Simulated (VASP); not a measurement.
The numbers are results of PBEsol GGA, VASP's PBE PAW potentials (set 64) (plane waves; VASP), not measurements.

VASP input:

File POSCAR:
```
Te
1
    1.8876513580    -3.2694793118    -0.0000000000
    1.8876513580     3.2694793118     0.0000000000
    0.0000000000     0.0000000000     6.3210875493
Te
3
Direct
  0.9999999740   0.3344785455   0.6666670000
  0.6655214806   0.6655214806   0.0000000000
  0.3344785455   0.9999999740   0.3333330000
```

KPOINTS:
```
Automatic mesh
0
Gamma
9 9 5
0 0 0
```

**INCAR**
```
ALGO = Normal
EDIFF = 1E-6
EDIFFG = -0.02
ENCUT = 500
GGA = PS
IBRION = 2
ISIF = 3
ISMEAR = 1
LASPH = .TRUE.
LCHARG = .FALSE.
LMAXMIX = 4
LREAL = .FALSE.
LWAVE = .FALSE.
NELM = 100
NSW = 40
PREC = Accurate
PSTRESS = 200
SIGMA = 0.1
SYSTEM = Te
```

POTCAR, in this order: Te (PBE.64 set). Program: vasp_std.

Output

OUTCAR:
```
 ion  position               nearest neighbor table
   1  1.000  0.334  0.667-   2 3.03   2 3.03   3 3.03   3 3.03   3 3.04   2 3.04
   2  0.666  0.666  0.000-   1 3.03   3 3.03   3 3.03   1 3.03   3 3.04   1 3.04
   3  0.334  1.000  0.333-   2 3.03   2 3.03   1 3.03   1 3.03   1 3.04   2 3.04
  LATTYP: Found a hexagonal cell.
 ALAT       =     3.7752778202
 C/A-ratio  =     1.6743370555
 Subroutine PRICEL returns:
 Original cell was already a primitive cell.
 Subroutine GETGRP returns: Found  6 space group operations
The static configuration has the point symmetry C_2 .
 The point group associated with its full space group is D_3 .
The dynamic configuration has the point symmetry C_2 .
 Subroutine INISYM returns: Found  6 space group operations
 Subroutine IBZKPT returns following result:
 Found     50 irreducible k-points:

 Following reciprocal coordinates:
            Coordinates               Weight
  0.000000  0.000000  0.000000      1.000000
  0.111111 -0.000000  0.000000      6.000000
  0.222222  0.000000  0.000000      6.000000
  0.333333 -0.000000  0.000000      6.000000
  0.444444  0.000000  0.000000      6.000000
  0.111111  0.111111  0.000000      6.000000
...
```

**OSZICAR**
```
...
DAV:   1    -0.950776059942E+01    0.30796E-01   -0.10288E-02  1310   0.542E-01    0.162E-01
DAV:   2    -0.950750683597E+01    0.25376E-03   -0.36388E-04  1390   0.127E-01    0.658E-02
DAV:   3    -0.950741054352E+01    0.96292E-04   -0.81837E-05  1405   0.499E-02    0.348E-02
DAV:   4    -0.950738124407E+01    0.29299E-04   -0.45992E-05  1380   0.346E-02    0.618E-02
DAV:   5    -0.950737983761E+01    0.14065E-05   -0.32899E-06  1275   0.106E-02    0.797E-03
DAV:   6    -0.950737978978E+01    0.47834E-07   -0.78754E-08   725   0.230E-03
   4 F= -.52891045E+00 E0= -.52882267E+00  d E =-.205781E+00
       N       E                     dE             d eps       ncg     rms          rms(c)
DAV:   1    -0.949264608996E+01    0.14734E-01   -0.22416E-03  1320   0.253E-01    0.774E-02
DAV:   2    -0.949259142950E+01    0.54660E-04   -0.78835E-05  1385   0.592E-02    0.303E-02
DAV:   3    -0.949257109693E+01    0.20333E-04   -0.17895E-05  1395   0.233E-02    0.168E-02
DAV:   4    -0.949256530592E+01    0.57910E-05   -0.99657E-06  1400   0.161E-02    0.291E-02
DAV:   5    -0.949256497740E+01    0.32852E-06   -0.56954E-07   695   0.490E-03
   5 F= -.52889934E+00 E0= -.52879308E+00  d E =-.205770E+00
       N       E                     dE             d eps       ncg     rms          rms(c)
DAV:   1    -0.946544838741E+01    0.27117E-01   -0.84437E-01  1310   0.507E+00    0.698E-01
DAV:   2    -0.946000913490E+01    0.54393E-02   -0.20139E-02  1380   0.937E-01    0.354E-01
DAV:   3    -0.945673758688E+01    0.32715E-02   -0.63872E-03  1380   0.452E-01    0.208E-01
DAV:   4    -0.945676421788E+01   -0.26631E-04   -0.18964E-04  1440   0.961E-02    0.238E-01
DAV:   5    -0.945675211755E+01    0.12100E-04   -0.18105E-05  1430   0.256E-02    0.345E-01
DAV:   6    -0.945674494214E+01    0.71754E-05   -0.11845E-05  1360   0.289E-02    0.161E-01
DAV:   7    -0.945674599264E+01   -0.10505E-05   -0.32782E-07   715   0.522E-03    0.991E-02
DAV:   8    -0.945674698120E+01   -0.98856E-06   -0.11626E-07   725   0.296E-03
   6 F= -.56053497E+00 E0= -.56066875E+00  d E =-.316356E-01
       N       E                     dE             d eps       ncg     rms          rms(c)
DAV:   1    -0.939306432521E+01    0.63682E-01   -0.30618E+00  1345   0.978E+00    0.128E+00
DAV:   2    -0.937029334865E+01    0.22771E-01   -0.77040E-02  1375   0.183E+00    0.730E-01
DAV:   3    -0.935728828535E+01    0.13005E-01   -0.29189E-02  1375   0.962E-01    0.482E-01
DAV:   4    -0.935736092167E+01   -0.72636E-04   -0.90965E-04  1365   0.211E-01    0.522E-01
DAV:   5    -0.935736150872E+01   -0.58705E-06   -0.10059E-05  1667   0.279E-02    0.573E-01
DAV:   6    -0.935734117050E+01    0.20338E-04   -0.28717E-05  1325   0.475E-02    0.357E-01
DAV:   7    -0.935734265133E+01   -0.14808E-05   -0.79657E-07   775   0.753E-03    0.281E-01
DAV:   8    -0.935734526474E+01   -0.26134E-05   -0.58986E-07   715   0.640E-03    0.120E-01
DAV:   9    -0.935734651164E+01   -0.12469E-05   -0.25747E-07   725   0.420E-03    0.507E-02
DAV:  10    -0.935734732154E+01   -0.80990E-06   -0.11408E-07   710   0.275E-03
   7 F= -.59898162E+00 E0= -.59912497E+00  d E =-.700823E-01
       N       E                     dE             d eps       ncg     rms          rms(c)
DAV:   1    -0.922359876648E+01    0.13375E+00   -0.13518E+01  1370   0.208E+01    0.263E+00
DAV:   2    -0.909701365131E+01    0.12659E+00   -0.37607E-01  1375   0.399E+00    0.185E+00
DAV:   3    -0.902851159202E+01    0.68502E-01   -0.13104E-01  1380   0.206E+00    0.837E-01
DAV:   4    -0.902876601440E+01   -0.25442E-03   -0.47083E-03  1435   0.457E-01    0.909E-01
DAV:   5    -0.902868236499E+01    0.83649E-04   -0.93122E-05  1741   0.787E-02    0.353E-01
DAV:   6    -0.902863779030E+01    0.44575E-04   -0.59698E-05  1415   0.522E-02    0.134E-01
DAV:   7    -0.902863946953E+01   -0.16792E-05   -0.30940E-06  1355   0.131E-02    0.608E-02
DAV:   8    -0.902864161068E+01   -0.21412E-05   -0.35612E-07   765   0.452E-03    0.306E-02
DAV:   9    -0.902864119421E+01    0.41647E-06   -0.63392E-08   735   0.196E-03
   8 F= -.58594873E+00 E0= -.58541005E+00  d E =-.570494E-01
       N       E                     dE             d eps       ncg     rms          rms(c)
DAV:   1    -0.922147690127E+01   -0.19284E+00   -0.21895E+00  1375   0.834E+00    0.105E+00
DAV:   2    -0.919955423791E+01    0.21923E-01   -0.59679E-02  1370   0.164E+00    0.709E-01
DAV:   3    -0.918733202462E+01    0.12222E-01   -0.28772E-02  1345   0.959E-01    0.527E-01
DAV:   4    -0.918736548544E+01   -0.33461E-04   -0.88001E-04  1425   0.205E-01    0.537E-01
DAV:   5    -0.918736466978E+01    0.81566E-06   -0.87170E-06  1642   0.260E-02
   9 F= -.61235922E+00 E0= -.61187380E+00  d E =-.834599E-01
       N       E                     dE             d eps       ncg     rms          rms(c)
DAV:   1    -0.930641522357E+01   -0.11905E+00   -0.11851E+00  1355   0.613E+00    0.972E-01
DAV:   2    -0.929566725231E+01    0.10748E-01   -0.30905E-02  1370   0.118E+00    0.605E-01
DAV:   3    -0.928944782339E+01    0.62194E-02   -0.16117E-02  1375   0.713E-01    0.384E-01
DAV:   4    -0.928942524636E+01    0.22577E-04   -0.54393E-04  1375   0.162E-01    0.363E-01
DAV:   5    -0.928942591343E+01   -0.66707E-06   -0.56019E-06  1570   0.208E-02
  10 F= -.62037579E+00 E0= -.62133582E+00  d E =-.914764E-01
       N       E                     dE             d eps       ncg     rms          rms(c)
DAV:   1    -0.927059522016E+01    0.18830E-01   -0.46672E-02  1365   0.122E+00    0.139E-01
DAV:   2    -0.927026744273E+01    0.32778E-03   -0.11708E-03  1360   0.228E-01    0.908E-02
DAV:   3    -0.927007178468E+01    0.19566E-03   -0.47669E-04  1395   0.124E-01    0.634E-02
DAV:   4    -0.927007197947E+01   -0.19479E-06   -0.15647E-05  1390   0.274E-02    0.645E-02
DAV:   5    -0.927007195234E+01    0.27129E-07   -0.12768E-07   730   0.343E-03
  11 F= -.61981674E+00 E0= -.62055035E+00  d E =-.909174E-01
       N       E                     dE             d eps       ncg     rms          rms(c)
DAV:   1    -0.928322259941E+01   -0.13151E-01   -0.20416E-02  1355   0.804E-01    0.104E-01
DAV:   2    -0.928304627820E+01    0.17632E-03   -0.51844E-04  1365   0.153E-01    0.661E-02
DAV:   3    -0.928294431770E+01    0.10196E-03   -0.25385E-04  1385   0.898E-02    0.456E-02
DAV:   4    -0.928294435469E+01   -0.36987E-07   -0.81768E-06  1390   0.199E-02
  12 F= -.62041924E+00 E0= -.62133050E+00  d E =-.915199E-01
       N       E                     dE             d eps       ncg     rms          rms(c)
DAV:   1    -0.935169299465E+01   -0.68749E-01   -0.50358E-02  1320   0.120E+00    0.383E-01
DAV:   2    -0.935049016762E+01    0.12028E-02   -0.16516E-03  1345   0.275E-01    0.127E-01
DAV:   3    -0.935001012938E+01    0.48004E-03   -0.39296E-04  1375   0.109E-01    0.956E-02
DAV:   4    -0.934986499300E+01    0.14514E-03   -0.20051E-04  1380   0.726E-02    0.145E-01
DAV:   5    -0.934985877331E+01    0.62197E-05   -0.13708E-05  1682   0.216E-02    0.157E-02
DAV:   6    -0.934985874590E+01    0.27404E-07   -0.27371E-07   735   0.412E-03
  13 F= -.61932753E+00 E0= -.62025364E+00  d E =0.109171E-02
       N       E                     dE             d eps       ncg     rms          rms(c)
DAV:   1    -0.929952745605E+01    0.50331E-01   -0.30241E-02  1320   0.933E-01    0.276E-01
DAV:   2    -0.929881116081E+01    0.71630E-03   -0.99335E-04  1345   0.213E-01    0.108E-01
DAV:   3    -0.929853324999E+01    0.27791E-03   -0.23339E-04  1390   0.844E-02    0.639E-02
DAV:   4    -0.929845178698E+01    0.81463E-04   -0.12060E-04  1375   0.564E-02    0.106E-01
DAV:   5    -0.929844763225E+01    0.41547E-05   -0.87507E-06  1603   0.171E-02    0.115E-02
DAV:   6    -0.929844756141E+01    0.70838E-07   -0.15305E-07   725   0.324E-03
  14 F= -.62052426E+00 E0= -.62144224E+00  d E =-.105013E-03
```

File OUTCAR:
```
------------------------ aborting loop because EDIFF is reached ----------------------------------------
  FORCE on cell =-STRESS in cart. coord.  units (eV):
  Direction    XX          YY          ZZ          XY          YZ          ZX
  --------------------------------------------------------------------------------------
  Total        8.6967567      8.6963992      8.6476431      0.0000000     -0.0000000     -0.0000000
  in kB      200.4340532    200.4258136    199.3021329      0.0000000     -0.0000000     -0.0000000
  external PRESSURE =       0.0539999 kB  Pullay stress =     200.0000000 kB
  volume of cell :       69.52
      direct lattice vectors                 reciprocal lattice vectors
     1.750267998 -3.031490787  0.000000000     0.285670538 -0.164935352 -0.000000000
     1.750267998  3.031490787 -0.000000000     0.285670538  0.164935352  0.000000000
    -0.000000000 -0.000000000  6.550969746     0.000000000  0.000000000  0.152649156
 POSITION                                       TOTAL-FORCE (eV/Angst)
 -----------------------------------------------------------------------------------
      2.33465     -2.01933      4.36732        -0.003830     -0.006634      0.000000
      2.33177     -0.00000     -0.00000         0.007660      0.000000     -0.000000
      2.33465      2.01933      2.18365        -0.003830      0.006634     -0.000000
 -----------------------------------------------------------------------------------
    total drift:                               -0.000103     -0.000259      0.000025
  FREE ENERGIE OF THE ION-ELECTRON SYSTEM (eV)
  ---------------------------------------------------
  free  energy   TOTEN  =        -9.2984475614 eV

  energy  without entropy=       -9.3012014998  energy(sigma->0) =       -9.29936554
  enthalpy is  TOTEN    =        -0.6205242570 eV   P V=        8.6779233044

 reached required accuracy - stopping structural energy minimisation
```
(Selected blocks of OUTCAR.)

**CONTCAR**
```
Te
   1.00000000000000
     1.7502679975893765   -3.0314907869480709    0.0000000000000000
     1.7502679975893765    3.0314907869480709   -0.0000000000000000
    -0.0000000000000000   -0.0000000000000001    6.5509697463980974
  Te
     3
Direct
     0.9999999728387968    0.3338806667483710    0.6666669999999968
     0.6661193605128271    0.6661193605128271    0.0000000000000000
     0.3338806667483710    0.9999999728387968    0.3333330000000032
```

Energy and stress use the plane-wave basis of the starting cell.

The crystal is Te in the space group of its trigonal chain structure (P3₁21). Real tellurium has left that phase at 20 GPa, so the cell is hypothetical there. Each atom has six nearly equal neighbours, so separate chains are no longer present. This run relaxes it under an external pressure of 20 GPa. Symmetry was kept, so distortions that lower it aren't found.
